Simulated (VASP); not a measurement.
# SrPt2 (Fd-3m) in VASP: single point with r2SCAN

Aim: the single point of SrPt2 with r2SCAN.

All numbers are computed with VASP 6.6.1; they aren't measurements. Logs are shortened: lines on timing, memory, paths and dates and some standing lists are left out, and cuts for length are marked.

### 1 The cell of the first run

The structure is cubic, space group Fd-3m (No. 227). The conventional cell has a = 7.820 Å, b = 7.820 Å, c = 7.820 Å, α = 90.00°, β = 90.00°, γ = 90.00°. Within 4.3 Å of Sr (site symmetry -43m) lie 12 Pt at 3.24 Å and 4 Sr at 3.39 Å. Within 3.6 Å of Pt (site symmetry -3m) lie 6 Pt at 2.76 Å and 6 Sr at 3.24 Å.

### 2 Single point, r2SCAN

POSCAR reads:

```
SrPt2
1.0
    0.0000000000      3.9099605644      3.9099605644
    3.9099605644      0.0000000000      3.9099605644
    3.9099605644      3.9099605644      0.0000000000
Sr Pt
2 4
Direct
    0.0000000000      0.0000000000      0.0000000000
    0.2500000000      0.2500000000      0.2500000000
    0.6250000000      0.6250000000      0.6250000000
    0.1250000000      0.6250000000      0.6250000000
    0.6250000000      0.6250000000      0.1250000000
    0.6250000000      0.1250000000      0.6250000000
```

INCAR.step1 reads:

```
PREC = Accurate
ENCUT = 550
ISMEAR = -1
SIGMA = 0.1
LREAL = False
LASPH = True
NELM = 120
NBANDS = 39
GGA = PE
ALGO = Normal
EDIFF = 1E-5
LWAVE = True
LCHARG = False
GGA_COMPAT = False
```

INCAR.step2 reads:

```
PREC = Accurate
ENCUT = 550
EDIFF = 1E-6
ISMEAR = -1
SIGMA = 0.1
LREAL = False
LASPH = True
NELM = 120
ALGO = Normal
ISIF = 2
LWAVE = False
LCHARG = False
METAGGA = R2SCAN
LMIXTAU = True
NBANDS = 39
ISTART = 1
GGA_COMPAT = False
```

KPOINTS reads:

```
Automatic mesh
0
Gamma
  8 8 8
```

Potentials or basis: VASP PAW PBE potentials, release 64 (Sr_sv, Pt).

Command:

```console
> cat potpaw_PBE.64/Sr_sv/POTCAR potpaw_PBE.64/Pt/POTCAR > POTCAR
> cp INCAR.step1 INCAR
> mpirun -np 1 vasp_std > vasp.out
> cp INCAR.step2 INCAR
> mpirun -np 1 vasp_std > vasp.out
```

OUTCAR:

```text
PREC = Accurate
   ENCUT = 550
   EDIFF = 1E-6
   ISMEAR = -1
   LREAL = False
   LASPH = True
   NELM = 120
   ISIF = 2
   METAGGA = R2SCAN
   ISTART = 1

 ion  position               nearest neighbor table
   1  0.000  0.000  0.000-   3 3.24   5 3.24   6 3.24   3 3.24   4 3.24   5 3.24   3 3.24   4 3.24
                             6 3.24   4 3.24   5 3.24   6 3.24   2 3.39   2 3.39   2 3.39   2 3.39
   2  0.250  0.250  0.250-   4 3.24   5 3.24   6 3.24   3 3.24   4 3.24   6 3.24   3 3.24   4 3.24
                             5 3.24   3 3.24   5 3.24   6 3.24   1 3.39   1 3.39   1 3.39   1 3.39
   3  0.625  0.625  0.625-   4 2.76   5 2.76   6 2.76   5 2.76   6 2.76   4 2.76   1 3.24   2 3.24
                             1 3.24   2 3.24   1 3.24   2 3.24
   4  0.125  0.625  0.625-   3 2.76   5 2.76   6 2.76   3 2.76   5 2.76   6 2.76   2 3.24   1 3.24
                             1 3.24   2 3.24   2 3.24   1 3.24
   5  0.625  0.625  0.125-   3 2.76   3 2.76   4 2.76   6 2.76   6 2.76   4 2.76   1 3.24   2 3.24
                             1 3.24   2 3.24   1 3.24   2 3.24
   6  0.625  0.125  0.625-   3 2.76   5 2.76   3 2.76   4 2.76   5 2.76   4 2.76   2 3.24   1 3.24
                             2 3.24   2 3.24   1 3.24   1 3.24

  LATTYP: Found a face centered cubic cell.
 ALAT       =     7.8199211288

  Lattice vectors:

 A1 = (   0.0000000000,   3.9099605644,   3.9099605644)
 A2 = (   3.9099605644,   0.0000000000,   3.9099605644)
 A3 = (   3.9099605644,   3.9099605644,   0.0000000000)

Analysis of symmetry for initial positions (statically):
=====================================================================
 Subroutine PRICEL returns:
 Original cell was already a primitive cell.

 Routine SETGRP: Setting up the symmetry group for a
 face centered cubic supercell.

 Subroutine GETGRP returns: Found 48 space group operations
 (whereof 24 operations were pure point group operations)
 out of a pool of 48 trial point group operations.

The static configuration has the point symmetry T_d .
 The point group associated with its full space group is O_h .

Analysis of symmetry for dynamics (positions and initial velocities):
=====================================================================
 Subroutine PRICEL returns:
 Original cell was already a primitive cell.

 Routine SETGRP: Setting up the symmetry group for a
 face centered cubic supercell.

 Subroutine GETGRP returns: Found 48 space group operations
 (whereof 24 operations were pure point group operations)
 out of a pool of 48 trial point group operations.

The dynamic configuration has the point symmetry T_d .
 The point group associated with its full space group is O_h .

 Subroutine INISYM returns: Found 48 space group operations
 (whereof 24 operations are pure point group operations),
 and found     1 'primitive' translations

----------------------------------------------------------------------------------------

                                     Primitive cell

  volume of cell :     119.5493

  direct lattice vectors                    reciprocal lattice vectors
     0.000000000  3.909960564  3.909960564    -0.127878528  0.127878528  0.127878528
     3.909960564  0.000000000  3.909960564     0.127878528 -0.127878528  0.127878528
     3.909960564  3.909960564  0.000000000     0.127878528  0.127878528 -0.127878528

  length of vectors
     5.529519259  5.529519259  5.529519259     0.221492107  0.221492107  0.221492107

  position of ions in fractional coordinates (direct lattice)
     0.000000000  0.000000000  0.000000000
     0.250000000  0.250000000  0.250000000
     0.625000000  0.625000000  0.625000000
     0.125000000  0.625000000  0.625000000
     0.625000000  0.625000000  0.125000000
     0.625000000  0.125000000  0.625000000

  ion indices of the primitive-cell ions
   primitive index   ion index
                 1           1
                 2           2
                 3           3
                 4           4
                 5           5
                 6           6

----------------------------------------------------------------------------------------

 KPOINTS: Automatic mesh

Automatic generation of k-mesh.
 Grid dimensions read from file:
 generate k-points for:    8    8    8

 Generating k-lattice:

  Cartesian coordinates                     Fractional coordinates (reciprocal lattice)
    -0.015984816  0.015984816  0.015984816     0.125000000  0.000000000  0.000000000
     0.015984816 -0.015984816  0.015984816     0.000000000  0.125000000  0.000000000
     0.015984816  0.015984816 -0.015984816     0.000000000  0.000000000  0.125000000

  Length of vectors
     0.027686513  0.027686513  0.027686513

  Shift w.r.t. Gamma in fractional coordinates (k-lattice)
     0.000000000  0.000000000  0.000000000

 Subroutine IBZKPT returns following result:
 ===========================================

 Found     29 irreducible k-points:

 Following reciprocal coordinates:
            Coordinates               Weight
  0.000000  0.000000  0.000000      1.000000
  0.125000  0.000000  0.000000      8.000000
  0.250000  0.000000  0.000000      8.000000
  0.375000  0.000000  0.000000      8.000000
  0.500000  0.000000  0.000000      4.000000
  0.125000  0.125000  0.000000      6.000000
[... 16 lines left out ...]
  0.500000  0.250000  0.125000     48.000000
 -0.375000  0.250000  0.125000     24.000000
 [... further k-points ...]
   k-points           NKPTS =     29   k-points in BZ     NKDIM =     29   number of bands    NBANDS=     39
   number of dos      NEDOS =    301   number of ions     NIONS =      6
   total plane-waves  NPLWV =  74088
   dimension x,y,z NGX =    42 NGY =   42 NGZ =   42
   dimension x,y,z NGXF=    84 NGYF=   84 NGZF=   84
   ions per type =               2   4
   NGX,Y,Z   is equivalent  to a cutoff of  12.63, 12.63, 12.63 a.u.
   NGXF,Y,Z  is equivalent  to a cutoff of  25.25, 25.25, 25.25 a.u.
 SYSTEM =  unknown system
   PREC   = accura    normal or accurate (medium, high low for compatibility)
   ISTART =      1    job   : 0-new  1-cont  2-samecut
   ICHARG =      0    charge: 1-file 2-atom 10-const
   ISPIN  =      1    spin polarized calculation?
   LNONCOLLINEAR =      F non collinear calculations
   LSORBIT =      F    spin-orbit coupling
   LASPH  =      T    aspherical Exc in radial PAW
   ENCUT  =  550.0 eV  40.42 Ry    6.36 a.u.  10.57 10.57 10.57*2*pi/ulx,y,z
   NELM   =    120;   NELMIN=  2; NELMDL=  0     # of ELM steps
   EDIFF  = 0.1E-05   stopping-criterion for ELM
   LREAL  =      F    real-space projection
   EDIFFG = 0.1E-04   stopping-criterion for IOM
   NSW    =      0    number of steps for IOM
   IBRION =     -1    ionic relax: 0-MD 1-quasi-New 2-CG
   NFREE  =      0    steps in history (QN), initial steepest desc. (CG)
   ISIF   =      2    stress and relaxation
   ISYM   =      2    0-nonsym 1-usesym 2-fastsym
   POTIM  = 0.5000    time-step for ionic-motion
   TEBEG  =    0.0;   TEEND  =   0.0 temperature during run
   PSTRESS=    0.0 pullay stress
   NELECT =      60.0000    total number of electrons
   NUPDOWN=      -1.0000    fix difference up-down
   EMIN   =  10.00;   EMAX   =-10.00  energy-range for DOS
   EFERMI =   0.00;   METHOD = LEGACY
   ISMEAR =    -1;   SIGMA  =   0.10  broadening in eV -4-tet -1-fermi 0-gaus
   EFERMI_NEDOS =   21; number of points for ismear=-14 and -15
   IALGO  =     38    algorithm
   IMIX   =      4    mixing-type and parameters
     AMIX     =   0.40;   BMIX     =  1.00
     AMIX_MAG =   1.60;   BMIX_MAG =  1.00
  volume/ion in A,a.u.               =      19.92       134.46
  Fermi-wavevector in a.u.,A,eV,Ry     =   1.300997  2.458527 23.029119  1.692592
  Thomas-Fermi vector in A             =   2.432159
   LORBIT       =      0    0 simple, 1 ext, 2 COOP (PROOUT), +10 PAW based schemes
   METAGGA = R2SCAN    functional components
   LHFCALC =     F    Hartree Fock is set to
   AEXX    =    0.0000 exact exchange contribution
   IVDW    =     0    specifies the selected vdW correction
   LEPSILON=     F    determine dielectric tensor
   LRPA    =     F    only Hartree local field effects (RPA)
 non-spin polarized calculation
  energy-cutoff  :      550.00
  volume of cell :      119.55
 maximum number of plane-waves:      3531
   NGX = 21   NGY = 21   NGZ = 21

 number of electron      59.9999996 magnetization

 Free energy of the ion-electron system (eV)
  ---------------------------------------------------
  ext. energy  EPLUGINS =         0.00000000
  ---------------------------------------------------
  free energy    TOTEN  =      -241.94533650 eV

  energy without entropy =     -241.82696095  energy(sigma->0) =     -241.88614873

 E-fermi :   7.3033     XC(G=0): -12.3361

 val. band max:        7.2381645172   @ k =   0.2500   0.1250   0.0000
 cond. band min:       7.3194618933   @ k =  -0.3750   0.3750   0.0000
 fundamental gap:      0.0812973760
 Fermi energy:         7.3033214795

 k-point     1 :       0.0000    0.0000    0.0000
  band No.  band energies     occupation
      1     -29.3443      2.00000
      2     -29.1733      2.00000
      3     -11.0135      2.00000
      4     -11.0135      2.00000
      5     -11.0135      2.00000
      6     -10.5680      2.00000
[... 31 lines left out ...]
     38      10.8759      0.00000
     39      14.4497      0.00000

 k-point     2 :       0.1250    0.0000    0.0000
  band No.  band energies     occupation
      1     -29.3393      2.00000
      2     -29.1782      2.00000
      3     -11.0197      2.00000
      4     -11.0197      2.00000
      5     -11.0109      2.00000
      6     -10.5778      2.00000
[... 31 lines left out ...]
     38      11.3578      0.00000
     39      14.4534      0.00000

 k-point     3 :       0.2500    0.0000    0.0000
  band No.  band energies     occupation
      1     -29.3259      2.00000
      2     -29.1915      2.00000
      3     -11.0337      2.00000
      4     -11.0337      2.00000
      5     -11.0182      2.00000
      6     -10.5857      2.00000
[... 31 lines left out ...]
     38      11.8880      0.00000
     39      14.3821      0.00000

 k-point     4 :       0.3750    0.0000    0.0000
  band No.  band energies     occupation
      1     -29.3092      2.00000
      2     -29.2080      2.00000
      3     -11.0465      2.00000
      4     -11.0465      2.00000
      5     -11.0439      2.00000
      6     -10.5722      2.00000
[... 31 lines left out ...]
     38      11.8098      0.00000
     39      14.2984      0.00000
[... 754 lines left out ...]
     38      12.3294      0.00000
     39      13.5696      0.00000

 k-point    23 :       0.5000    0.2500    0.1250
  band No.  band energies     occupation
      1     -29.2975      2.00000
      2     -29.2196      2.00000
      3     -11.1230      2.00000
      4     -11.0711      2.00000
      5     -10.9282      2.00000
      6     -10.6662      2.00000
[... 31 lines left out ...]
     38      12.3112      0.00000
     39      13.0705      0.00000

 k-point    24 :      -0.3750    0.2500    0.1250
  band No.  band energies     occupation
      1     -29.2881      2.00000
      2     -29.2288      2.00000
      3     -11.1373      2.00000
      4     -11.0774      2.00000
      5     -10.9240      2.00000
      6     -10.6678      2.00000
[... 31 lines left out ...]
     38      11.8054      0.00000
     39      13.0213      0.00000

 [... further k-points ...]

------------------------ aborting loop because EDIFF is reached ----------------------------------------

  FORCE on cell =-STRESS in cart. coord.  units (eV):
  Direction    XX          YY          ZZ          XY          YZ          ZX
  --------------------------------------------------------------------------------------
  -------------------------------------------------------------------------------------
  Total        0.3191931      0.3191931      0.3191931      0.0000000     -0.0000000     -0.0000000
  in kB        4.2777647      4.2777647      4.2777647      0.0000000     -0.0000000     -0.0000000
  external PRESSURE =       4.2777647 kB  Pullay stress =       0.0000000 kB

 VOLUME and BASIS-vectors are now :
 -----------------------------------------------------------------------------
  energy-cutoff  :      550.00
  volume of cell :      119.55
      direct lattice vectors                 reciprocal lattice vectors
     0.000000000  3.909960564  3.909960564    -0.127878528  0.127878528  0.127878528
     3.909960564  0.000000000  3.909960564     0.127878528 -0.127878528  0.127878528
     3.909960564  3.909960564  0.000000000     0.127878528  0.127878528 -0.127878528

 POSITION                                       TOTAL-FORCE (eV/Angst)
 -----------------------------------------------------------------------------------
      0.00000      0.00000      0.00000         0.000000      0.000000      0.000000
      1.95498      1.95498      1.95498        -0.000000     -0.000000     -0.000000
      4.88745      4.88745      4.88745         0.000000     -0.000000     -0.000000
      4.88745      2.93247      2.93247         0.000000     -0.000000     -0.000000
      2.93247      2.93247      4.88745         0.000000     -0.000000     -0.000000
      2.93247      4.88745      2.93247         0.000000     -0.000000     -0.000000
 -----------------------------------------------------------------------------------
    total drift:                                0.000000      0.000000      0.000000

  FREE ENERGIE OF THE ION-ELECTRON SYSTEM (eV)
  ---------------------------------------------------
  free  energy   TOTEN  =      -241.9453365030 eV

  energy  without entropy=     -241.8269609479  energy(sigma->0) =     -241.88614873
```

Wall time 22 min (1 thread of Intel Xeon 8259CL, shared host); peak memory 0.36 GiB.

Results:

```yaml
Free_energy: -241.9453 eV
Pressure: 0.4 GPa
Band_gap_on_the_k_mesh: zero (bands 30 and 31 overlap by 0.81 eV)
```

Levels at points of the mesh, in eV from the Fermi level:
```csv
k point,band 27,band 28,band 29,band 30,band 31,band 32,band 33,band 34
"(0.00, 0.00, 0.00)",0.29,0.29,0.53,0.53,0.53,0.69,0.69,0.69
"(0.50, 0.00, 0.00)",-1.79,-1.44,-1.44,0.53,1.11,1.85,1.85,2.54
"(0.50, 0.50, 0.00)",-1.64,-1.64,-1.58,-1.58,0.97,0.97,2.43,2.43
```

Caveat: the PAW data sets were made with another functional, which shifts forces and pressure a little; spin-orbit coupling is left out, which moves the levels of the heavy elements.
